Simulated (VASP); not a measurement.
# SiCF2 in VASP: notebook

Runs on SiCF2. Level: PBE+D3(BJ). Tasks: single point.

Program: VASP 6.6.1. These are calculated values, not measurements. Logs are shortened: lines on timing, memory, paths and dates and some standing lists are left out, and cuts for length are marked.

## Step 1: The cell of the first run

The cell holds a slab with vacuum, 8 atoms: a = 3.153 Å, b = 3.153 Å, c = 24.712 Å, α = 90.00°, β = 90.00°, γ = 120.00°.

The cell was built by a generator and needn't be a form met in nature.

## Step 2: Single point, PBE+D3(BJ) (upper layer slid by (1/6, 2/6) of the cell)

INCAR reads:

```
SYSTEM = SiCF2
PREC = Accurate
ENCUT = 520
EDIFF = 1E-7
ISMEAR = 0
SIGMA = 0.05
LREAL = .FALSE.
LASPH = .TRUE.
NELM = 80
ALGO = Fast
ISIF = 2
LWAVE = .FALSE.
LCHARG = .FALSE.
LDIPOL = .TRUE.
IDIPOL = 3
DIPOL = 0.5 0.5 0.380
GGA = PE
IVDW = 12
NBANDS = 32
```

KPOINTS reads:

```
Automatic mesh
0
G
  9 9 1
  0 0 0
```

POSCAR reads:

```
SiCF2
1.0
    3.1533814347      0.0000000000      0.0000000000
   -1.5766907174      2.7309084303      0.0000000000
    0.0000000000      0.0000000000     24.7119003264
C Si F
2 2 4
Direct
    0.3333333333      0.6666666667      0.2699915128
    0.1666666667      1.3333333333      0.5158629384
    0.6666666667      0.3333333333      0.2469162972
    0.5000000000      1.0000000000      0.4927877228
    0.3333333333      0.6666666667      0.3280180826
    0.6666666667      0.3333333333      0.1820985007
    0.1666666667      1.3333333333      0.5738895083
    0.5000000000      1.0000000000      0.4279699264
```

Potentials or basis: VASP PAW PBE potentials, release 64 (C, Si, F).

Started as:

```bash
$ cat potpaw_PBE.64/C/POTCAR potpaw_PBE.64/Si/POTCAR potpaw_PBE.64/F/POTCAR > POTCAR
$ mpirun -np 1 vasp_std > vasp.out
```

OUTCAR:

```text
SYSTEM = SiCF2
   PREC = Accurate
   ENCUT = 520
   EDIFF = 1E-7
   ISMEAR = 0
   LREAL = .FALSE.
   LASPH = .TRUE.
   NELM = 80
   ISIF = 2
   GGA = PE
   IVDW = 12
 IVDW          = 12

 ion  position               nearest neighbor table
   1  0.333  0.667  0.270-   5 1.43   3 1.91   3 1.91   3 1.91
   2  0.167  0.333  0.516-   7 1.43   4 1.91   4 1.91   4 1.91
   3  0.667  0.333  0.247-   6 1.60   1 1.91   1 1.91   1 1.91
   4  0.500  0.000  0.493-   8 1.60   2 1.91   2 1.91   2 1.91
   5  0.333  0.667  0.328-   1 1.43
   6  0.667  0.333  0.182-   3 1.60
   7  0.167  0.333  0.574-   2 1.43
   8  0.500  0.000  0.428-   4 1.60

  LATTYP: Found a hexagonal cell.
 ALAT       =     3.1533814347
 C/A-ratio  =     7.8366353193

  Lattice vectors:

 A1 = (   3.1533814347,   0.0000000000,   0.0000000000)
 A2 = (  -1.5766907174,   2.7309084303,   0.0000000000)
 A3 = (   0.0000000000,   0.0000000000,  24.7119003264)

Analysis of symmetry for initial positions (statically):
=====================================================================
 Subroutine PRICEL returns:
 Original cell was already a primitive cell.

 Routine SETGRP: Setting up the symmetry group for a
 hexagonal supercell.

 Subroutine GETGRP returns: Found  2 space group operations
 (whereof  2 operations were pure point group operations)
 out of a pool of 24 trial point group operations.

The static configuration has the point symmetry C_1h.

Analysis of symmetry for dynamics (positions and initial velocities):
=====================================================================
 Subroutine PRICEL returns:
 Original cell was already a primitive cell.

 Routine SETGRP: Setting up the symmetry group for a
 hexagonal supercell.

 Subroutine GETGRP returns: Found  2 space group operations
 (whereof  2 operations were pure point group operations)
 out of a pool of 24 trial point group operations.

The dynamic configuration has the point symmetry C_1h.

 Subroutine INISYM returns: Found  2 space group operations
 (whereof  2 operations are pure point group operations),
 and found     1 'primitive' translations

----------------------------------------------------------------------------------------

                                     Primitive cell

  volume of cell :     212.8089

  direct lattice vectors                    reciprocal lattice vectors
     3.153381435  0.000000000  0.000000000     0.317119898  0.183089259  0.000000000
    -1.576690717  2.730908430  0.000000000     0.000000000  0.366178517  0.000000000
     0.000000000  0.000000000 24.711900326     0.000000000  0.000000000  0.040466333

  length of vectors
     3.153381435  3.153381435 24.711900326     0.366178517  0.366178517  0.040466333

  position of ions in fractional coordinates (direct lattice)
     0.333333333  0.666666667  0.269991513
     0.166666667  0.333333333  0.515862938
     0.666666667  0.333333333  0.246916297
     0.500000000  0.000000000  0.492787723
     0.333333333  0.666666667  0.328018083
     0.666666667  0.333333333  0.182098501
     0.166666667  0.333333333  0.573889508
     0.500000000  0.000000000  0.427969926

  ion indices of the primitive-cell ions
   primitive index   ion index
                 1           1
                 2           2
                 3           3
                 4           4
                 5           5
                 6           6
                 7           7
                 8           8

----------------------------------------------------------------------------------------

 KPOINTS: Automatic mesh

Automatic generation of k-mesh.
 Grid dimensions read from file:
 generate k-points for:    9    9    1

 Generating k-lattice:

  Cartesian coordinates                     Fractional coordinates (reciprocal lattice)
     0.035235544  0.020343251  0.000000000     0.111111111  0.000000000  0.000000000
     0.000000000  0.040686502  0.000000000     0.000000000  0.111111111  0.000000000
     0.000000000  0.000000000  0.040466333     0.000000000  0.000000000  1.000000000

  Length of vectors
     0.040686502  0.040686502  0.040466333

  Shift w.r.t. Gamma in fractional coordinates (k-lattice)
     0.000000000  0.000000000  0.000000000

 Subroutine IBZKPT returns following result:
 ===========================================

 Found     25 irreducible k-points:

 Following reciprocal coordinates:
            Coordinates               Weight
  0.000000  0.000000  0.000000      1.000000
  0.111111  0.000000  0.000000      4.000000
  0.000000  0.111111  0.000000      2.000000
  0.222222 -0.000000  0.000000      4.000000
  0.000000  0.222222  0.000000      2.000000
  0.333333 -0.000000  0.000000      4.000000
[... 16 lines left out ...]
 -0.222222 -0.444444  0.000000      4.000000
  0.444444  0.333333  0.000000      4.000000
   k-points           NKPTS =     25   k-points in BZ     NKDIM =     25   number of bands    NBANDS=     32
   number of dos      NEDOS =    301   number of ions     NIONS =      8
   total plane-waves  NPLWV = 110592
   dimension x,y,z NGX =    24 NGY =   24 NGZ =  192
   dimension x,y,z NGXF=    48 NGYF=   48 NGZF=  384
   ions per type =               2   2   4
   NGX,Y,Z   is equivalent  to a cutoff of  12.65, 12.65, 12.92 a.u.
   NGXF,Y,Z  is equivalent  to a cutoff of  25.31, 25.31, 25.83 a.u.
 SYSTEM =  SiCF2
   PREC   = accura    normal or accurate (medium, high low for compatibility)
   ISTART =      0    job   : 0-new  1-cont  2-samecut
   ICHARG =      2    charge: 1-file 2-atom 10-const
   ISPIN  =      1    spin polarized calculation?
   LNONCOLLINEAR =      F non collinear calculations
   LSORBIT =      F    spin-orbit coupling
   LASPH  =      T    aspherical Exc in radial PAW
   ENCUT  =  520.0 eV  38.22 Ry    6.18 a.u.   5.86  5.86 45.95*2*pi/ulx,y,z
   NELM   =     80;   NELMIN=  2; NELMDL= -5     # of ELM steps
   EDIFF  = 0.1E-06   stopping-criterion for ELM
   LREAL  =      F    real-space projection
   EDIFFG = 0.1E-05   stopping-criterion for IOM
   NSW    =      0    number of steps for IOM
   IBRION =     -1    ionic relax: 0-MD 1-quasi-New 2-CG
   NFREE  =      0    steps in history (QN), initial steepest desc. (CG)
   ISIF   =      2    stress and relaxation
   ISYM   =      2    0-nonsym 1-usesym 2-fastsym
   POTIM  = 0.5000    time-step for ionic-motion
   TEBEG  =    0.0;   TEEND  =   0.0 temperature during run
   PSTRESS=    0.0 pullay stress
   NELECT =      44.0000    total number of electrons
   NUPDOWN=      -1.0000    fix difference up-down
   EMIN   =  10.00;   EMAX   =-10.00  energy-range for DOS
   EFERMI =   0.00;   METHOD = LEGACY
   ISMEAR =     0;   SIGMA  =   0.05  broadening in eV -4-tet -1-fermi 0-gaus
   EFERMI_NEDOS =   21; number of points for ismear=-14 and -15
   IALGO  =     68    algorithm
   IMIX   =      4    mixing-type and parameters
     AMIX     =   0.40;   BMIX     =  1.00
     AMIX_MAG =   1.60;   BMIX_MAG =  1.00
  volume/ion in A,a.u.               =      26.60       179.51
  Fermi-wavevector in a.u.,A,eV,Ry     =   0.968046  1.829341 12.750185  0.937112
  Thomas-Fermi vector in A             =   2.097982
   LORBIT       =      0    0 simple, 1 ext, 2 COOP (PROOUT), +10 PAW based schemes
   GGA     = PE    functional components
   LHFCALC =     F    Hartree Fock is set to
   AEXX    =    0.0000 exact exchange contribution
   IVDW    =    12    specifies the selected vdW correction
   LEPSILON=     F    determine dielectric tensor
   LRPA    =     F    only Hartree local field effects (RPA)
 non-spin polarized calculation
 RMM-DIIS sequential band-by-band and
 Gauss-broadening in eV      SIGMA  =   0.05
  energy-cutoff  :      520.00
  volume of cell :      212.81
 maximum number of plane-waves:      5758
   NGX = 11   NGY = 11   NGZ = 91

 dipolmoment           0.000000      0.000000      0.000003 electrons x Angstroem

 number of electron      43.9999976 magnetization

 dipolmoment           0.000000      0.000000     -0.009398 electrons x Angstroem

 Free energy of the ion-electron system (eV)
  ---------------------------------------------------
  ext. energy  EPLUGINS =         0.00000000
  ---------------------------------------------------
  free energy    TOTEN  =       -46.94324892 eV

  energy without entropy =      -46.94324892  energy(sigma->0) =      -46.94324892

 E-fermi :  -2.7396     XC(G=0):  -4.7006

 val. band max:       -3.0391399623   @ k =   0.0000   0.0000   0.0000
 cond. band min:      -1.2707077398   @ k =   0.0000   0.0000   0.0000
 fundamental gap:      1.7684322224
 Fermi energy:        -2.7396432892

 k-point     1 :       0.0000    0.0000    0.0000
  band No.  band energies     occupation
      1     -27.3816      2.00000
      2     -27.2980      2.00000
      3     -27.1901      2.00000
      4     -27.0935      2.00000
      5     -16.1658      2.00000
      6     -16.0551      2.00000
[... 24 lines left out ...]
     31       4.3456      0.00000
     32       4.4899      0.00000

 k-point     2 :       0.1111    0.0000    0.0000
  band No.  band energies     occupation
      1     -27.3578      2.00000
      2     -27.2756      2.00000
      3     -27.1714      2.00000
      4     -27.0760      2.00000
      5     -16.0124      2.00000
      6     -15.9022      2.00000
[... 24 lines left out ...]
     31       4.7906      0.00000
     32       4.8991      0.00000
[... 733 lines left out ...]
     31       7.4860      0.00000
     32       7.6144      0.00000

 k-point    24 :       0.4444    0.3333    0.0000
  band No.  band energies     occupation
      1     -27.1593      2.00000
      2     -27.0962      2.00000
      3     -27.0158      2.00000
      4     -26.9339      2.00000
      5     -13.9098      2.00000
      6     -13.8098      2.00000
[... 24 lines left out ...]
     31       7.4907      0.00000
     32       7.6023      0.00000

 [... further k-points ...]

------------------------ aborting loop because EDIFF is reached ----------------------------------------

 vacuum level on the upper side and lower side of the slab       (xc-potential included)        -0.108         0.086

 Edisp (eV)   -0.80725

 E8    (eV) :    -0.2790

  FORCE on cell =-STRESS in cart. coord.  units (eV):
  Direction    XX          YY          ZZ          XY          YZ          ZX
  --------------------------------------------------------------------------------------
  -------------------------------------------------------------------------------------
  Total      -0.22834    -0.18407     1.49758     0.00000     0.11539    -0.00000
  in kB      -1.71913    -1.38585    11.27488     0.00000     0.86870    -0.00000
  external pressure =        2.72 kB  Pullay stress =        0.00 kB

 VOLUME and BASIS-vectors are now :
 -----------------------------------------------------------------------------
  energy-cutoff  :      520.00
  volume of cell :      212.81
      direct lattice vectors                 reciprocal lattice vectors
     3.153381435  0.000000000  0.000000000     0.317119898  0.183089259  0.000000000
    -1.576690717  2.730908430  0.000000000     0.000000000  0.366178517  0.000000000
     0.000000000  0.000000000 24.711900326     0.000000000  0.000000000  0.040466333

 POSITION                                       TOTAL-FORCE (eV/Angst)
 -----------------------------------------------------------------------------------
     -0.00000      1.82061      6.67200         0.000000     -0.009848     -0.269915
      0.00000      0.91030     12.74795         0.000000     -0.000436     -0.272224
      1.57669      0.91030      6.10177        -0.000000      0.000898      0.219479
      1.57669      0.00000     12.17772        -0.000000      0.002383      0.193578
     -0.00000      1.82061      8.10595         0.000000     -0.029460      0.187156
      1.57669      0.91030      4.50000         0.000000     -0.000738     -0.223375
      0.00000      0.91030     14.18190        -0.000000      0.000365      0.283875
      1.57669      0.00000     10.57595        -0.000000      0.036836     -0.118574
 -----------------------------------------------------------------------------------
    total drift:                               -0.000001      0.000061      0.000303

  FREE ENERGIE OF THE ION-ELECTRON SYSTEM (eV)
  ---------------------------------------------------
  free  energy   TOTEN  =       -47.7504963399 eV

  energy  without entropy=      -47.7504963399  energy(sigma->0) =      -47.75049634

 vacuum level on the upper side and lower side of the slab         4.398         4.596
```

Run time: 3 min. Hardware: 1 thread of Intel Xeon Platinum 8559C (Emerald Rapids), shared host; peak memory 0.39 GiB.

What came out:

```yaml
Free_energy: -47.7505 eV
Largest_force: 0.284 eV/Å
Band_gap_on_the_k_mesh: 1.77 eV, direct
Dispersion_energy_per_atom: -0.101 eV
```

Forces on the atoms (eV/Å):
```
C    0.000 -0.010 -0.270
C    0.000  0.000 -0.272
Si   0.000  0.001  0.219
Si   0.000  0.002  0.194
F    0.000 -0.029  0.187
F    0.000 -0.001 -0.223
F    0.000  0.000  0.284
F    0.000  0.037 -0.119
```

## Step 3: Single point, PBE+D3(BJ) (upper layer slid by (0/6, 2/6) of the cell)

INCAR reads:

```
SYSTEM = SiCF2
ALGO     = Fast           ! electronic algorithm
DIPOL    = 0.5 0.5 0.380
EDIFF    = 1E-6           ! SCF threshold, eV
ENCUT    = 520            ! plane-wave cutoff, eV
GGA      = PE             ! functional
IDIPOL   = 3            
ISIF     = 2              ! what is computed and relaxed
ISMEAR   = 0              ! smearing method
IVDW     = 12             ! dispersion correction
LASPH    = .TRUE.         ! aspherical terms in the spheres
LCHARG   = .TRUE.         ! write CHGCAR
LDIPOL   = .TRUE.       
LELF     = .TRUE.         ! ELF
LREAL    = .FALSE.        ! projectors in reciprocal space
LVACPOTAV= .TRUE.       
LVHAR    = .TRUE.       
LWAVE    = .FALSE.        ! write WAVECAR
NBANDS   = 32             ! bands
NELM     = 80             ! most SCF steps
PREC     = Accurate       ! precision mode
SIGMA    = 0.05           ! smearing width, eV
```

KPOINTS reads:

```
k-points
0
G
  9 9 1
  0 0 0
```

POSCAR reads:

```
SiCF2
1.0
    3.1533814347      0.0000000000      0.0000000000
   -1.5766907174      2.7309084303      0.0000000000
    0.0000000000      0.0000000000     24.7119003264
C Si F
2 2 4
Direct
    0.3333333333      0.6666666667      0.2699915128
    0.0000000000      1.3333333333      0.5158629384
    0.6666666667      0.3333333333      0.2469162972
    0.3333333333      1.0000000000      0.4927877228
    0.3333333333      0.6666666667      0.3280180826
    0.6666666667      0.3333333333      0.1820985007
    0.0000000000      1.3333333333      0.5738895083
    0.3333333333      1.0000000000      0.4279699264
```

Potentials or basis: VASP PAW PBE potentials, release 64 (C, Si, F).

Started as:

```bash
$ cat potpaw_PBE.64/C/POTCAR potpaw_PBE.64/Si/POTCAR potpaw_PBE.64/F/POTCAR > POTCAR
$ mpirun -np 1 vasp_std > vasp.out
```

Run time: 4.8 min. Hardware: 1 thread of Intel Xeon Platinum 8559C (Emerald Rapids), shared host; peak memory 0.46 GiB.

Results (log left out):

| Property | Result |
| --- | --- |
| Free energy | -47.7554 eV |
| Largest force | 0.284 eV/Å |
| Band gap on the k mesh | 1.77 eV, direct |
| Dispersion energy per atom | -0.101 eV |
| Ionisation potential of the upper face | 7.45 eV |

Forces on the atoms (eV/Å):
```
C    0.004 -0.007 -0.267
C    0.000  0.000 -0.272
Si  -0.001  0.001  0.221
Si  -0.001  0.002  0.192
F    0.012 -0.022  0.207
F    0.000 -0.001 -0.224
F    0.000  0.000  0.284
F   -0.015  0.027 -0.141
```

Levels at points of the mesh, in eV from the valence-band top:
```tsv
k point	band 20	band 21	band 22	band 23	band 24	band 25
(0.00, 0.00, 0.00)	-0.10	0.00	0.00	1.77	2.01	5.77
```

## Step 4: Single point, PBE+D3(BJ) (upper layer slid by (0/6, 1/6) of the cell)

INCAR reads:

```
SYSTEM = SiCF2
PREC     = Accurate       ! precision mode
ENCUT    = 520            ! plane-wave cutoff, eV
EDIFF    = 1E-7           ! SCF threshold, eV
ISMEAR   = 0              ! smearing method
SIGMA    = 0.05           ! smearing width, eV
LREAL    = .False.        ! projectors in reciprocal space
LASPH    = .True.         ! aspherical terms in the spheres
NELM     = 100            ! most SCF steps
ALGO     = Fast           ! electronic algorithm
ISIF     = 2              ! what is computed and relaxed
LWAVE    = .False.        ! write WAVECAR
LCHARG   = .False.        ! write CHGCAR
LDIPOL   = .True.       
IDIPOL   = 3            
DIPOL    = 0.5 0.5 0.380
GGA      = PE             ! functional
IVDW     = 12             ! dispersion correction
NBANDS   = 32             ! bands
```

KPOINTS reads:

```
Automatic mesh
0
Gamma
  9 9 1
  0 0 0
```

POSCAR reads:

```
SiCF2
1.0
    3.1533814347      0.0000000000      0.0000000000
   -1.5766907174      2.7309084303      0.0000000000
    0.0000000000      0.0000000000     24.7119003264
C Si F
2 2 4
Direct
    0.3333333333      0.6666666667      0.2699915128
    0.0000000000      1.1666666667      0.5158629384
    0.6666666667      0.3333333333      0.2469162972
    0.3333333333      0.8333333333      0.4927877228
    0.3333333333      0.6666666667      0.3280180826
    0.6666666667      0.3333333333      0.1820985007
    0.0000000000      1.1666666667      0.5738895083
    0.3333333333      0.8333333333      0.4279699264
```

Started as:

```bash
$ cat potpaw_PBE.64/C/POTCAR potpaw_PBE.64/Si/POTCAR potpaw_PBE.64/F/POTCAR > POTCAR
$ mpirun -np 1 vasp_std > vasp.out
```

It took 4.7 min on 1 thread of Intel Xeon Platinum 8559C (Emerald Rapids), shared host; peak memory 0.46 GiB.

The run converged. Its results:

* Free energy: -47.7348 eV
* Largest force: 0.284 eV/Å
* Band gap on the k mesh: 1.76 eV, direct
* Dispersion energy per atom: -0.101 eV

Forces on the atoms (eV/Å):
```
C    0.005 -0.008 -0.280
C    0.000  0.000 -0.272
Si  -0.001  0.001  0.214
Si  -0.001  0.002  0.199
F    0.014 -0.025  0.124
F    0.000 -0.001 -0.223
F    0.000  0.000  0.284
F   -0.018  0.031 -0.047
```

Levels at points of the mesh, in eV from the valence-band top:
```csv
k point,band 18,band 19,band 20,band 21,band 22,band 23,band 24,band 25,band 26,band 27
"(0.00, 0.00, 0.00)",-3.98,-0.12,-0.12,0.00,0.00,1.76,2.01,5.77,5.77,7.13
```

## Step 5: The runs side by side

```tsv
cell	further INCAR settings	gap on the mesh (eV)	largest force (eV/Å)
upper layer slid by (1/6, 2/6) of the cell	ALGO = Fast; EDIFF = 1e-07; NBANDS = 32	1.77	0.28
upper layer slid by (0/6, 2/6) of the cell	ALGO = Fast; EDIFF = 1e-06; NBANDS = 32	1.77	0.28
upper layer slid by (0/6, 1/6) of the cell	ALGO = Fast; EDIFF = 1e-07; NBANDS = 32	1.76	0.28
```

Alike in all rows: task single point; level PBE+D3(BJ); potentials or basis VASP PAW PBE potentials, release 64 (C, Si, F); no spin polarisation; k mesh 9 × 9 × 1; cutoff (eV) 520; smearing gaussian 0.05 eV.

Total energies depend on the potentials used, so only differences within one code and one set of settings carry meaning.
